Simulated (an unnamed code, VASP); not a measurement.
## Cross-check of Zr2CF2 between VASP and the unnamed code

Wanted: the spread between two codes on one cell, functional and k mesh. The cell is taken from a series of runs on this material, whose earlier steps may have relaxed, scaled, displaced or heated it; both programs get it as it stands.

Program: the unnamed code. Level of theory: plane waves, with VASP 6.6.1 beside it; PBE. Results are calculated unless marked as measured.

### 1. Starting point

The cell holds 5 atoms: 1 C, 2 Zr and 2 F. Its edges and angles: a = 3.304 Å, b = 3.304 Å, c = 33.200 Å, α = 90.0°, β = 90.0°, γ = 120.0°. Vacuum lies along c.

As a file:

```xyz
5
Lattice="3.3045 0.0000 0.0000 -1.6522 2.8618 0.0000 0.0000 0.0000 33.2000" Properties=species:S:1:pos:R:3
C     0.0000    0.0000   10.0000
Zr    0.0000    1.9079   11.2305
Zr    1.6522    0.9539    8.7695
F     1.6522    0.9539   12.5628
F     0.0000    1.9079    7.4372
```

### 2. VASP: zone-centre phonons, PBE

Second derivatives magnify differences that forces hide, and they need a tight electronic threshold.

Lines of VASP's logs that name or quote its potential files are left out.

The input, INCAR:

```
SYSTEM = Zr2CF2
PREC = Accurate
ENCUT = 600
EDIFF = 1E-08
NELM = 120
ISMEAR = 1
SIGMA = 0.2
LREAL = .FALSE.
ALGO = Normal
GGA = PE
NBANDS = 27
LASPH = .TRUE.
LORBIT = 11
LWAVE = .FALSE.
LCHARG = .FALSE.
ISIF = 2
IBRION = 8
GGA_COMPAT = .FALSE.
NELMDL = -8
KPAR = 2
```

The input, POSCAR:

```
Zr2CF2
1.0
    3.3044962338      0.0000000000      0.0000000000
   -1.6522481169      2.8617776852      0.0000000000
    0.0000000000      0.0000000000     33.2000000000
C Zr F
1 2 2
Direct
    0.0000000000      0.0000000000      0.3012048193
    0.3333333333      0.6666666667      0.3382669392
    0.6666666667      0.3333333333      0.2641426994
    0.6666666667      0.3333333333      0.3783969159
    0.3333333333      0.6666666667      0.2240127227
```

The input, KPOINTS:

```
Automatic mesh
0
Gamma
12 12 1
0 0 0
```

The projector-augmented-wave data sets are C, Zr_sv and F (PBE family, release 64).

Run with:

```sh
$ mpirun -np 2 vasp_std
```

Numbers of over 12 decimals in the logs are rounded to 6 here.

Output:

```text
[banner, memory and clock lines left out]
running    2 mpi-ranks, on    1 nodes
 distrk:  each k-point on    1 cores,    2 groups
 distr:  one band on    1 cores,    1 groups

 POSCAR found type information on POSCAR C ZrF
 POSCAR found :  3 types and       5 ions
 LDA part: xc-table for (Slater+PW92), standard interpolation
 POSCAR, INCAR and KPOINTS ok, starting setup
 FFT: planning ... GRIDC
 FFT: planning ... GRID_SOFT
 FFT: planning ... GRID
 WAVECAR not read
 entering main loop
       N       E                     dE             d eps       ncg     rms          rms(c)
DAV:   1     0.476186956335E+03    0.47619E+03   -0.21021E+04  1210   0.139E+03
DAV:   2     0.621239757250E+01   -0.46997E+03   -0.46219E+03  1360   0.368E+02
DAV:   3    -0.460038671616E+02   -0.52216E+02   -0.51887E+02  1508   0.120E+02
DAV:   4    -0.487281907093E+02   -0.27243E+01   -0.27172E+01  1677   0.253E+01
DAV:   5    -0.488449141424E+02   -0.11672E+00   -0.11671E+00  1604   0.377E+00
DAV:   6    -0.488463852530E+02   -0.14711E-02   -0.14710E-02  1516   0.498E-01
DAV:   7    -0.488464239689E+02   -0.38716E-04   -0.38715E-04  1572   0.727E-02
DAV:   8    -0.488464248234E+02   -0.85444E-06   -0.85330E-06  1644   0.110E-02    0.286E+01
DAV:   9    -0.412493046948E+02    0.75971E+01   -0.45505E+01  1153   0.348E+01    0.103E+01
DAV:  10    -0.412620097851E+02   -0.12705E-01   -0.27182E+00  1507   0.957E+00    0.469E+00
DAV:  11    -0.412223456261E+02    0.39664E-01   -0.27455E-01  1318   0.269E+00    0.764E-01
DAV:  12    -0.412107478088E+02    0.11598E-01   -0.84336E-02  1393   0.108E+00    0.400E-01
DAV:  13    -0.412057104059E+02    0.50374E-02   -0.72469E-03  1401   0.584E-01    0.153E-01
DAV:  14    -0.412030541353E+02    0.26563E-02   -0.39248E-03  1513   0.357E-01    0.878E-02
[...]
DAV:  23    -0.412045257333E+02   -0.13050E-04   -0.30352E-07  1201   0.190E-03    0.529E-04
DAV:  24    -0.412045318691E+02   -0.61358E-05   -0.12204E-07  1163   0.117E-03    0.251E-04
DAV:  25    -0.412045337454E+02   -0.18763E-05   -0.30273E-08  1193   0.679E-04    0.848E-05
DAV:  26    -0.412045341814E+02   -0.43599E-06    0.37661E-09  1020   0.257E-04    0.296E-05
DAV:  27    -0.412045342818E+02   -0.10040E-06    0.67600E-09   953   0.130E-04    0.168E-05
DAV:  28    -0.412045343082E+02   -0.26433E-07    0.74884E-09   864   0.714E-05    0.521E-06
DAV:  29    -0.412045343283E+02   -0.20112E-07    0.76810E-09   820   0.497E-05    0.510E-06
DAV:  30    -0.412045343361E+02   -0.77716E-08    0.77031E-09   727   0.291E-05
   1 F= -.41204534E+02 E0= -.41204514E+02  d E =-.610604E-04
 Linear response reoptimize wavefunctions to high precision
DAV:   1    -0.412045343416E+02   -0.54742E-08    0.77264E-09   807   0.187E-05
DAV:   2    -0.412045343415E+02    0.69122E-10    0.77598E-09   690   0.822E-06
DAV:   3    -0.412045343415E+02    0.10914E-10    0.77348E-09   639   0.479E-06
 Linear response DOF=           6
 Linear response progress:
  Degree of freedom:   1/  6
       N       E                     dE             d eps       ncg     rms          rms(c)
RMM:   1    -0.126524111823E+00   -0.12652E+00   -0.13230E-02  5384   0.125E+00
RMM:   2    -0.118872705725E+00    0.76514E-02   -0.11861E-02  4734   0.303E-01    0.204E-01
RMM:   3    -0.119402088743E+00   -0.52938E-03   -0.21413E-03  4764   0.153E-01    0.105E-01
RMM:   4    -0.120374273619E+00   -0.97218E-03   -0.12423E-03  4613   0.115E-01    0.199E-02
RMM:   5    -0.120383094226E+00   -0.88206E-05   -0.32274E-04  5354   0.422E-02    0.754E-03
RMM:   6    -0.120407502494E+00   -0.24408E-04   -0.66439E-05  5666   0.178E-02    0.423E-03
RMM:   7    -0.120383287715E+00    0.24215E-04   -0.18682E-05  5581   0.930E-03    0.221E-03
RMM:   8    -0.120404220973E+00   -0.20933E-04   -0.26298E-05  5614   0.586E-03    0.609E-04
RMM:   9    -0.120406090431E+00   -0.18695E-05   -0.76694E-06  6001   0.311E-03    0.296E-04
RMM:  10    -0.120407306887E+00   -0.12165E-05   -0.70296E-06  5896   0.172E-03    0.956E-05
RMM:  11    -0.120408069087E+00   -0.76220E-06   -0.59392E-07  5961   0.998E-04    0.646E-05
RMM:  12    -0.120408878627E+00   -0.80954E-06   -0.21005E-06  5706   0.666E-04    0.176E-04
RMM:  13    -0.120407935762E+00    0.94286E-06   -0.85980E-08  5526   0.490E-04    0.111E-04
[...]
RMM:  12    -0.640240160600E+00   -0.27451E-05   -0.19380E-05 10663   0.311E-03    0.209E-04
RMM:  13    -0.640239618966E+00    0.54163E-06   -0.15378E-05 10826   0.235E-03    0.672E-05
RMM:  14    -0.640240750572E+00   -0.11316E-05   -0.12284E-05 10881   0.181E-03    0.770E-05
RMM:  15    -0.640241630732E+00   -0.88016E-06   -0.10295E-05 10576   0.142E-03    0.609E-05
RMM:  16    -0.640241572408E+00    0.58324E-07   -0.83591E-06 10915   0.115E-03    0.869E-05
RMM:  17    -0.640241413314E+00    0.15909E-06   -0.70736E-06 10621   0.948E-04    0.111E-04
RMM:  18    -0.640241338243E+00    0.75070E-07   -0.59395E-06 10686   0.794E-04    0.134E-04
RMM:  19    -0.640240828479E+00    0.50976E-06   -0.50081E-06  9570   0.690E-04    0.174E-04
RMM:  20    -0.640240791811E+00    0.36668E-07   -0.42412E-06 10534   0.588E-04    0.187E-04
RMM:  21    -0.640240801125E+00   -0.93144E-08   -0.36798E-06 10733   0.511E-04    0.197E-04
RMM:  22    -0.640241135795E+00   -0.33467E-06   -0.31070E-06  9361   0.459E-04    0.191E-04
 first order change of Fermi-energy  -0.12403E-03
 force on displaced ion       2 direction 1 : -10.333   0.020  -0.004
 Linear response progress:
  Degree of freedom:   4/  6
       N       E                     dE             d eps       ncg     rms          rms(c)
RMM:   1    -0.915268601850E+00   -0.91527E+00    0.19609E+00  1219   0.106E+01
RMM:   2    -0.868332064442E+00    0.46937E-01   -0.20285E-01  1695   0.227E+00    0.259E-01
RMM:   3    -0.870013937387E+00   -0.16819E-02   -0.47580E-02  2139   0.785E-01    0.158E-01
RMM:   4    -0.873404826915E+00   -0.33909E-02   -0.13289E-02  2348   0.337E-01    0.840E-02
RMM:   5    -0.873905821110E+00   -0.50099E-03   -0.19870E-03  2474   0.139E-01    0.674E-02
RMM:   6    -0.873898391514E+00    0.74296E-05   -0.38582E-04  2369   0.769E-02    0.305E-02
RMM:   7    -0.873955130132E+00   -0.56739E-04   -0.35999E-04  2455   0.503E-02    0.737E-03
RMM:   8    -0.873924529038E+00    0.30601E-04   -0.32066E-04  2557   0.249E-02    0.418E-03
RMM:   9    -0.873865533154E+00    0.58996E-04   -0.15614E-04  2502   0.152E-02    0.301E-03
RMM:  10    -0.873858588542E+00    0.69446E-05   -0.90329E-05  2516   0.989E-03    0.151E-03
RMM:  11    -0.873873360836E+00   -0.14772E-04   -0.16279E-04  2557   0.663E-03    0.775E-04
RMM:  12    -0.873854241178E+00    0.19120E-04   -0.81314E-05  2558   0.490E-03    0.651E-04
RMM:  13    -0.873839698997E+00    0.14542E-04   -0.83045E-05  2545   0.370E-03    0.421E-04
RMM:  14    -0.873830880519E+00    0.88185E-05   -0.32303E-05  2632   0.242E-03    0.295E-04
[...]
RMM:  33    -0.873825944052E+00    0.25544E-07   -0.15300E-05  2445   0.199E-04    0.199E-06
RMM:  34    -0.873825919401E+00    0.24651E-07   -0.15161E-05  2416   0.198E-04    0.272E-06
RMM:  35    -0.873825932004E+00   -0.12603E-07   -0.15277E-05  2456   0.197E-04    0.213E-06
RMM:  36    -0.873825954908E+00   -0.22903E-07   -0.15291E-05  2429   0.196E-04    0.198E-06
RMM:  37    -0.873825928886E+00    0.26021E-07   -0.15111E-05  2467   0.196E-04    0.176E-06
RMM:  38    -0.873825951119E+00   -0.22233E-07   -0.15341E-05  2363   0.195E-04    0.165E-06
RMM:  39    -0.873825921299E+00    0.29820E-07   -0.15085E-05  2321   0.195E-04    0.164E-06
RMM:  40    -0.873825964711E+00   -0.43412E-07   -0.15591E-05  2327   0.195E-04    0.164E-06
 first order change of Fermi-energy   0.49007E+01
 force on displaced ion       2 direction 3 :   0.000   0.000 -23.285
 Linear response progress:
  Degree of freedom:   5/  6
       N       E                     dE             d eps       ncg     rms          rms(c)
RMM:   1    -0.536007233058E+00   -0.53601E+00    0.55393E-01  8051   0.350E+00
RMM:   2    -0.525087963019E+00    0.10919E-01   -0.18640E-02  6670   0.676E-01    0.109E-01
RMM:   3    -0.526619661127E+00   -0.15317E-02   -0.38104E-03  8282   0.206E-01    0.634E-02
RMM:   4    -0.527940926356E+00   -0.13213E-02   -0.58975E-04  8227   0.946E-02    0.214E-02
RMM:   5    -0.528396158018E+00   -0.45523E-03   -0.23335E-04  9086   0.458E-02    0.670E-03
RMM:   6    -0.528387204385E+00    0.89536E-05   -0.31663E-05  9406   0.180E-02    0.198E-03
RMM:   7    -0.528370017517E+00    0.17187E-04   -0.96960E-06 10094   0.824E-03    0.943E-04
RMM:   8    -0.528372908618E+00   -0.28911E-05   -0.92908E-07 10232   0.406E-03    0.571E-04
RMM:   9    -0.528377714911E+00   -0.48063E-05   -0.37332E-07 10388   0.218E-03    0.222E-04
RMM:  10    -0.528378578103E+00   -0.86319E-06   -0.53393E-07 10504   0.121E-03    0.118E-04
RMM:  11    -0.528378716196E+00   -0.13809E-06    0.27743E-07 10529   0.731E-04    0.538E-05
RMM:  12    -0.528378626566E+00    0.89630E-07   -0.26872E-07 10625   0.482E-04    0.360E-05
RMM:  13    -0.528378831647E+00   -0.20508E-06   -0.63786E-08 10203   0.349E-04    0.153E-05
RMM:  14    -0.528378783505E+00    0.48142E-07   -0.14988E-07 10585   0.272E-04    0.922E-06
RMM:  15    -0.528378771260E+00    0.12245E-07   -0.40848E-08 10320   0.224E-04    0.572E-06
RMM:  16    -0.528378766422E+00    0.48387E-08   -0.89096E-08 10638   0.195E-04    0.358E-06
 first order change of Fermi-energy   0.86094E-04
 force on displaced ion       4 direction 1 :  -3.090  -0.001   0.010
 Linear response progress:
  Degree of freedom:   6/  6
       N       E                     dE             d eps       ncg     rms          rms(c)
RMM:   1    -0.578391584664E+00   -0.57839E+00    0.53814E-01  1978   0.349E+00
RMM:   2    -0.566242330120E+00    0.12149E-01   -0.20271E-02  1684   0.698E-01    0.180E-01
RMM:   3    -0.567406190913E+00   -0.11639E-02   -0.30953E-03  1978   0.209E-01    0.101E-01
RMM:   4    -0.568318514269E+00   -0.91232E-03   -0.70933E-04  1868   0.120E-01    0.516E-02
RMM:   5    -0.568630889190E+00   -0.31237E-03   -0.24540E-04  2117   0.632E-02    0.140E-02
RMM:   6    -0.568521373096E+00    0.10952E-03   -0.41237E-05  2275   0.287E-02    0.852E-03
RMM:   7    -0.568379669276E+00    0.14170E-03    0.49791E-06  2308   0.141E-02    0.366E-03
RMM:   8    -0.568300167092E+00    0.79502E-04    0.14506E-07  2348   0.845E-03    0.198E-03
RMM:   9    -0.568272492200E+00    0.27675E-04   -0.23072E-05  2441   0.513E-03    0.119E-03
RMM:  10    -0.568248956855E+00    0.23535E-04    0.85032E-05  2344   0.473E-03    0.746E-04
RMM:  11    -0.568228082632E+00    0.20874E-04    0.35173E-05  2464   0.357E-03    0.416E-04
RMM:  12    -0.568219075110E+00    0.90075E-05    0.27054E-05  2532   0.195E-03    0.267E-04
RMM:  13    -0.568214040431E+00    0.50347E-05    0.50016E-06  2476   0.146E-03    0.132E-04
RMM:  14    -0.568213195431E+00    0.84500E-06    0.53333E-06  2559   0.871E-04    0.834E-05
[...]
RMM:  23    -0.568212172677E+00   -0.17436E-09   -0.18034E-06  2591   0.117E-04    0.929E-07
RMM:  24    -0.568212172244E+00    0.43284E-09   -0.18760E-06  2504   0.111E-04    0.618E-07
RMM:  25    -0.568212171521E+00    0.72294E-09   -0.19088E-06  2563   0.108E-04    0.500E-07
RMM:  26    -0.568212173511E+00   -0.19896E-08   -0.19342E-06  2461   0.106E-04    0.312E-07
RMM:  27    -0.568212173794E+00   -0.28298E-09   -0.20052E-06  2402   0.106E-04    0.130E-07
RMM:  28    -0.568212173395E+00    0.39890E-09   -0.19804E-06  2329   0.105E-04    0.152E-07
RMM:  29    -0.568212174260E+00   -0.86524E-09   -0.19919E-06  2195   0.105E-04    0.109E-07
RMM:  30    -0.568212174252E+00    0.85115E-11   -0.19667E-06  2169   0.104E-04    0.130E-07
 first order change of Fermi-energy  -0.31595E+01
 force on displaced ion       4 direction 3 :   0.000   0.000  -9.079
 Linear response finished
```

[end of part 1 of 3]

[Lines on the potential files, build, host, timing and source positions are cut from VASP's logs without a mark.]

[Logs are printed without paths, hosts, clocks, repeated set-up lines and the standing remarks that a program may print on its own settings, such as how far it seeks lower states.]

[Hosts, paths, dates, database ids (printed as entryN), source tags and the programs' standing remarks are cut or masked in the printed files.]

[VASP runs that did not converge can be left out without a line of their own.]
